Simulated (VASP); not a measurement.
# TiGe2 (P6_3/mmc) in VASP: further runs

The runs below take TiGe2 through single point, with PBE.

All numbers are computed with VASP 6.6.1; they aren't measurements. Logs are shortened: lines on timing, memory, paths and dates and some standing lists are left out, and cuts for length are marked.

### Step 1. The cell of the first run

It takes space group P6_3/mmc (No. 194, hexagonal). Conventional cell: a = 3.015 Å, b = 3.015 Å, c = 13.473 Å, α = 90.00°, β = 90.00°, γ = 120.00°. Ti (site symmetry -6m2) has 6 Ge at 2.76 Å and 6 Ti at 3.02 Å within 3.6 Å. Within 3.6 Å of Ge (site symmetry 3m) lie 3 Ti at 2.76 Å and 9 Ge at 3.01 to 3.02 Å.

The cell was built from a structure type or drawn by symmetry, and may not be a known phase.

### Step 2. Single point, PBE

Contents of INCAR:

```
SYSTEM = TiGe2
ALGO = Normal
EDIFF = 1E-7
ENCUT = 520
GGA = PE
ISIF = 2
ISMEAR = 0
LASPH = .True.
LCHARG = .False.
LREAL = .False.
LWAVE = .False.
NBANDS = 49
NELM = 100
PREC = Accurate
SIGMA = 0.1
```

Contents of KPOINTS:

```
k-points
0
Gamma
  15 15 4
  0 0 0
```

Contents of POSCAR:

```
TiGe2
1.0
    3.0152962817      0.0000000000      0.0000000000
   -1.5076481408      2.6113231799      0.0000000000
    0.0000000000      0.0000000000     13.4726887035
Ti Ge
2 4
Direct
    0.3333333333      0.6666666667      0.2500000000
    0.6666666667      0.3333333333      0.7500000000
    0.3333333333      0.6666666667      0.5909418205
    0.6666666667      0.3333333333      0.0909418205
    0.3333333333      0.6666666667      0.9090581795
    0.6666666667      0.3333333333      0.4090581795
```

Potentials or basis: VASP PAW PBE potentials, release 64 (Ti_sv, Ge_d).

Command:

```console
$ cat potpaw_PBE.64/Ti_sv/POTCAR potpaw_PBE.64/Ge_d/POTCAR > POTCAR
$ mpirun -np 1 vasp_std > vasp.out
```

OUTCAR:

```text
SYSTEM = TiGe2
   EDIFF = 1E-7
   ENCUT = 520
   GGA = PE
   ISIF = 2
   ISMEAR = 0
   LASPH = .True.
   LREAL = .False.
   NELM = 100
   PREC = Accurate

 ion  position               nearest neighbor table
   1  0.333  0.667  0.250-   4 2.76   6 2.76   4 2.76   6 2.76   4 2.76   6 2.76
   2  0.667  0.333  0.750-   3 2.76   5 2.76   3 2.76   5 2.76   3 2.76   5 2.76
   3  0.333  0.667  0.591-   2 2.76   2 2.76   2 2.76
   4  0.667  0.333  0.091-   1 2.76   1 2.76   1 2.76
   5  0.333  0.667  0.909-   2 2.76   2 2.76   2 2.76
   6  0.667  0.333  0.409-   1 2.76   1 2.76   1 2.76

  LATTYP: Found a hexagonal cell.
 ALAT       =     3.0152962817
 C/A-ratio  =     4.4681143890

  Lattice vectors:

 A1 = (   3.0152962817,   0.0000000000,   0.0000000000)
 A2 = (  -1.5076481408,   2.6113231799,   0.0000000000)
 A3 = (   0.0000000000,   0.0000000000,  13.4726887035)

Analysis of symmetry for initial positions (statically):
=====================================================================
 Subroutine PRICEL returns:
 Original cell was already a primitive cell.

 Routine SETGRP: Setting up the symmetry group for a
 hexagonal supercell.

 Subroutine GETGRP returns: Found 24 space group operations
 (whereof 12 operations were pure point group operations)
 out of a pool of 24 trial point group operations.

The static configuration has the point symmetry D_3d.
 The point group associated with its full space group is D_6h.

Analysis of symmetry for dynamics (positions and initial velocities):
=====================================================================
 Subroutine PRICEL returns:
 Original cell was already a primitive cell.

 Routine SETGRP: Setting up the symmetry group for a
 hexagonal supercell.

 Subroutine GETGRP returns: Found 24 space group operations
 (whereof 12 operations were pure point group operations)
 out of a pool of 24 trial point group operations.

The dynamic configuration has the point symmetry D_3d.
 The point group associated with its full space group is D_6h.

 Subroutine INISYM returns: Found 24 space group operations
 (whereof 12 operations are pure point group operations),
 and found     1 'primitive' translations

----------------------------------------------------------------------------------------

                                     Primitive cell

  volume of cell :     106.0828

  direct lattice vectors                    reciprocal lattice vectors
     3.015296282  0.000000000  0.000000000     0.331642368  0.191473811  0.000000000
    -1.507648141  2.611323180  0.000000000     0.000000000  0.382947621  0.000000000
     0.000000000  0.000000000 13.472688703     0.000000000  0.000000000  0.074224234

  length of vectors
     3.015296282  3.015296282 13.472688703     0.382947621  0.382947621  0.074224234

  position of ions in fractional coordinates (direct lattice)
     0.333333333  0.666666667  0.250000000
     0.666666667  0.333333333  0.750000000
     0.333333333  0.666666667  0.590941820
     0.666666667  0.333333333  0.090941820
     0.333333333  0.666666667  0.909058180
     0.666666667  0.333333333  0.409058180

  ion indices of the primitive-cell ions
   primitive index   ion index
                 1           1
                 2           2
                 3           3
                 4           4
                 5           5
                 6           6

----------------------------------------------------------------------------------------

 KPOINTS: k-points

Automatic generation of k-mesh.
 Grid dimensions read from file:
 generate k-points for:   15   15    4

 Generating k-lattice:

  Cartesian coordinates                     Fractional coordinates (reciprocal lattice)
     0.022109491  0.012764921  0.000000000     0.066666667 -0.000000000  0.000000000
     0.000000000  0.025529841  0.000000000     0.000000000  0.066666667  0.000000000
     0.000000000  0.000000000  0.018556059     0.000000000  0.000000000  0.250000000

  Length of vectors
     0.025529841  0.025529841  0.018556059

  Shift w.r.t. Gamma in fractional coordinates (k-lattice)
     0.000000000  0.000000000  0.000000000

 Subroutine IBZKPT returns following result:
 ===========================================

 Found     81 irreducible k-points:

 Following reciprocal coordinates:
            Coordinates               Weight
  0.000000  0.000000  0.000000      1.000000
  0.066667 -0.000000  0.000000      6.000000
  0.133333  0.000000  0.000000      6.000000
  0.200000 -0.000000  0.000000      6.000000
  0.266667  0.000000  0.000000      6.000000
  0.333333 -0.000000  0.000000      6.000000
[... 16 lines left out ...]
  0.333333  0.200000  0.000000     12.000000
  0.400000  0.200000  0.000000      6.000000
 [... further k-points ...]
   k-points           NKPTS =     81   k-points in BZ     NKDIM =     81   number of bands    NBANDS=     49
   number of dos      NEDOS =    301   number of ions     NIONS =      6
   total plane-waves  NPLWV =  57600
   dimension x,y,z NGX =    24 NGY =   24 NGZ =  100
   dimension x,y,z NGXF=    48 NGYF=   48 NGZF=  200
   ions per type =               2   4
   NGX,Y,Z   is equivalent  to a cutoff of  13.23, 13.23, 12.34 a.u.
   NGXF,Y,Z  is equivalent  to a cutoff of  26.46, 26.46, 24.68 a.u.
 SYSTEM =  TiGe2
   PREC   = accura    normal or accurate (medium, high low for compatibility)
   ISTART =      0    job   : 0-new  1-cont  2-samecut
   ICHARG =      2    charge: 1-file 2-atom 10-const
   ISPIN  =      1    spin polarized calculation?
   LNONCOLLINEAR =      F non collinear calculations
   LSORBIT =      F    spin-orbit coupling
   LASPH  =      T    aspherical Exc in radial PAW
   ENCUT  =  520.0 eV  38.22 Ry    6.18 a.u.   5.61  5.61 25.05*2*pi/ulx,y,z
   NELM   =    100;   NELMIN=  2; NELMDL= -5     # of ELM steps
   EDIFF  = 0.1E-06   stopping-criterion for ELM
   LREAL  =      F    real-space projection
   EDIFFG = 0.1E-05   stopping-criterion for IOM
   NSW    =      0    number of steps for IOM
   IBRION =     -1    ionic relax: 0-MD 1-quasi-New 2-CG
   NFREE  =      0    steps in history (QN), initial steepest desc. (CG)
   ISIF   =      2    stress and relaxation
   ISYM   =      2    0-nonsym 1-usesym 2-fastsym
   POTIM  = 0.5000    time-step for ionic-motion
   TEBEG  =    0.0;   TEEND  =   0.0 temperature during run
   PSTRESS=    0.0 pullay stress
   NELECT =      80.0000    total number of electrons
   NUPDOWN=      -1.0000    fix difference up-down
   EMIN   =  10.00;   EMAX   =-10.00  energy-range for DOS
   EFERMI =   0.00;   METHOD = LEGACY
   ISMEAR =     0;   SIGMA  =   0.10  broadening in eV -4-tet -1-fermi 0-gaus
   EFERMI_NEDOS =   21; number of points for ismear=-14 and -15
   IALGO  =     38    algorithm
   IMIX   =      4    mixing-type and parameters
     AMIX     =   0.40;   BMIX     =  1.00
     AMIX_MAG =   1.60;   BMIX_MAG =  1.00
  volume/ion in A,a.u.               =      17.68       119.31
  Fermi-wavevector in a.u.,A,eV,Ry     =   1.490127  2.815931 30.211432  2.220478
  Thomas-Fermi vector in A             =   2.602948
   LORBIT       =      0    0 simple, 1 ext, 2 COOP (PROOUT), +10 PAW based schemes
   GGA     = PE    functional components
   LHFCALC =     F    Hartree Fock is set to
   AEXX    =    0.0000 exact exchange contribution
   IVDW    =     0    specifies the selected vdW correction
   LEPSILON=     F    determine dielectric tensor
   LRPA    =     F    only Hartree local field effects (RPA)
 non-spin polarized calculation
 Gauss-broadening in eV      SIGMA  =   0.10
  energy-cutoff  :      520.00
  volume of cell :      106.08
 maximum number of plane-waves:      2907
 NGX is ok and might be reduce to    24
   NGX = 11   NGY = 11   NGZ = 51

 number of electron      80.0000040 magnetization

 Free energy of the ion-electron system (eV)
  ---------------------------------------------------
  ext. energy  EPLUGINS =         0.00000000
  ---------------------------------------------------
  free energy    TOTEN  =       -33.38394127 eV

  energy without entropy =      -33.35045689  energy(sigma->0) =      -33.36719908

 E-fermi :   7.7038     XC(G=0): -11.5375

 val. band max:        7.7001723594   @ k =   0.4667  -0.0000   0.2500
 cond. band min:       7.7104789310   @ k =   0.1333   0.0667   0.0000
 fundamental gap:      0.0103065716
 Fermi energy:         7.7037781128

 k-point     1 :       0.0000    0.0000    0.0000
  band No.  band energies     occupation
      1     -49.1635      2.00000
      2     -49.1635      2.00000
      3     -25.4809      2.00000
      4     -25.4808      2.00000
      5     -25.2228      2.00000
      6     -25.2228      2.00000
[... 41 lines left out ...]
     48      14.8601      0.00000
     49      14.8744      0.00000

 k-point     2 :       0.0667   -0.0000    0.0000
  band No.  band energies     occupation
      1     -49.1612      2.00000
      2     -49.1612      2.00000
      3     -25.4782      2.00000
      4     -25.4781      2.00000
      5     -25.2391      2.00000
      6     -25.2391      2.00000
[... 41 lines left out ...]
     48      13.9746      0.00000
     49      14.2271      0.00000

 k-point     3 :       0.1333    0.0000    0.0000
  band No.  band energies     occupation
      1     -49.1548      2.00000
      2     -49.1548      2.00000
      3     -25.4705      2.00000
      4     -25.4705      2.00000
      5     -25.2852      2.00000
      6     -25.2851      2.00000
[... 41 lines left out ...]
     48      12.4219      0.00000
     49      13.5502      0.00000

 k-point     4 :       0.2000   -0.0000    0.0000
  band No.  band energies     occupation
      1     -49.1452      2.00000
      2     -49.1452      2.00000
      3     -25.4593      2.00000
      4     -25.4592      2.00000
      5     -25.3525      2.00000
      6     -25.3525      2.00000
[... 977 lines left out ...]
     48       9.6203      0.00000
     49      10.7769      0.00000

 k-point    23 :       0.3333    0.2000    0.0000
  band No.  band energies     occupation
      1     -49.1081      2.00000
      2     -49.1081      2.00000
      3     -25.5409      2.00000
      4     -25.5409      2.00000
      5     -25.4156      2.00000
      6     -25.4156      2.00000
[... 41 lines left out ...]
     48       9.8135      0.00000
     49      10.5724      0.00000

 k-point    24 :       0.4000    0.2000    0.0000
  band No.  band energies     occupation
      1     -49.1062      2.00000
      2     -49.1062      2.00000
      3     -25.5481      2.00000
      4     -25.5481      2.00000
      5     -25.4134      2.00000
      6     -25.4134      2.00000
[... 41 lines left out ...]
     48      10.0508      0.00000
     49      10.3737      0.00000

 [... further k-points ...]
[... 5 lines left out ...]
  --------------------------------------------------------------------------------------
  -------------------------------------------------------------------------------------
  Total        0.0063765      0.0063765      0.0370600      0.0000000      0.0000000      0.0000000
  in kB        0.0963047      0.0963047      0.5597202      0.0000000      0.0000000      0.0000000
  external PRESSURE =       0.2507765 kB  Pullay stress =       0.0000000 kB

 VOLUME and BASIS-vectors are now :
 -----------------------------------------------------------------------------
  energy-cutoff  :      520.00
  volume of cell :      106.08
      direct lattice vectors                 reciprocal lattice vectors
     3.015296282  0.000000000  0.000000000     0.331642368  0.191473811  0.000000000
    -1.507648141  2.611323180  0.000000000     0.000000000  0.382947621  0.000000000
     0.000000000  0.000000000 13.472688703     0.000000000  0.000000000  0.074224234

 POSITION                                       TOTAL-FORCE (eV/Angst)
 -----------------------------------------------------------------------------------
     -0.00000      1.74088      3.36817        -0.000000      0.000000      0.000000
      1.50765      0.87044     10.10452         0.000000     -0.000000      0.000000
     -0.00000      1.74088      7.96158        -0.000000     -0.000000      0.001274
      1.50765      0.87044      1.22523         0.000000     -0.000000      0.001274
     -0.00000      1.74088     12.24746         0.000000      0.000000     -0.001274
      1.50765      0.87044      5.51111        -0.000000      0.000000     -0.001274
 -----------------------------------------------------------------------------------
    total drift:                               -0.000000      0.000000     -0.000000

  FREE ENERGIE OF THE ION-ELECTRON SYSTEM (eV)
  ---------------------------------------------------
  free  energy   TOTEN  =       -33.3839412714 eV

  energy  without entropy=      -33.3504568919  energy(sigma->0) =      -33.36719908
```

It took 2.9 min on 1 thread of Intel Xeon 6975P-C (Granite Rapids), shared host; peak memory 0.45 GiB.

What came out:

```
Free energy            : -33.3839 eV
Pressure               : 0.0 GPa
Band gap on the k mesh : zero (bands 40 and 41 overlap by 2.16 eV)
```

### Step 3. Single point, PBE

This run uses another cell than the first one, of 14.37 Å³/atom.

Contents of INCAR:

```
  ALGO = Normal
  EDIFF = 1E-6
  ENCUT = 520
  GGA = PE
  ISIF = 2
  ISMEAR = 0
  LASPH = T
  LCHARG = F
  LREAL = F
  LWAVE = F
  NBANDS = 49
  NELM = 100
  PREC = Accurate
  SIGMA = 0.1
```

Contents of KPOINTS:

```
k-points
0
Gamma
  6 6 2
```

Contents of POSCAR:

```
TiGe2
1.0
    2.9469015200      0.0000000000      0.0000000000
   -1.4734507600      2.5520915800      0.0000000000
    0.0000000000      0.0000000000     11.4622385200
Ti Ge
2 4
Direct
    0.3333333300      0.6666666700      0.2500000000
    0.6666666700      0.3333333300      0.7500000000
    0.3333333300      0.6666666700      0.6275000000
    0.6666666700      0.3333333300      0.1275000000
    0.3333333300      0.6666666700      0.8725000000
    0.6666666700      0.3333333300      0.3725000000
```

Potentials or basis: VASP PAW PBE potentials, release 64 (Ti_sv, Ge_d).

Command:

```console
$ cat potpaw_PBE.64/Ti_sv/POTCAR potpaw_PBE.64/Ge_d/POTCAR > POTCAR
$ mpirun -np 1 vasp_std > vasp.out
```

Wall time 32 s (1 thread of Intel Xeon 6975P-C (Granite Rapids), shared host); peak memory 0.24 GiB.

It converged, with:

* Free energy: -23.3793 eV
* Pressure: 73.2 GPa
* Largest force: 8.145 eV/Å
* Band gap on the k mesh: zero (bands 40 and 41 overlap by 1.51 eV)

Forces in eV/Å, atoms in the order of the input:
```
Ti   0.000  0.000  0.000
Ti   0.000  0.000  0.000
Ge   0.000  0.000 -8.145
Ge   0.000  0.000 -8.145
Ge   0.000  0.000  8.145
Ge   0.000  0.000  8.145
```

Stress tensor (GPa, compression positive):
```
68.76  0.00  0.00
 0.00 68.76  0.00
 0.00  0.00 82.21
```

Levels at points of the mesh, in eV from the Fermi level:
| k point | band 38 | band 39 | band 40 | band 41 | band 42 | band 43 |
| --- | --- | --- | --- | --- | --- | --- |
| (0.00, 0.00, 0.00) | -0.49 | -0.49 | 0.62 | 1.26 | 1.26 | 1.30 |
| (0.50, 0.00, 0.00) | -1.91 | -0.69 | -0.54 | 0.53 | 0.55 | 0.99 |
| (0.00, 0.00, 0.50) | -0.50 | -0.19 | -0.19 | 1.28 | 1.28 | 1.28 |
| (0.50, 0.00, 0.50) | -2.37 | -0.62 | -0.62 | 0.48 | 0.48 | 1.05 |

Caveat: the k points lie up to 0.41 Å⁻¹ apart, too coarse for converged energies and pressures of a metal; forces of over 1 eV/Å act on the atoms, so gaps and moduli don't describe the material at rest.

The gap in the log of VASP goes by the Fermi energy; the results here count the filled bands.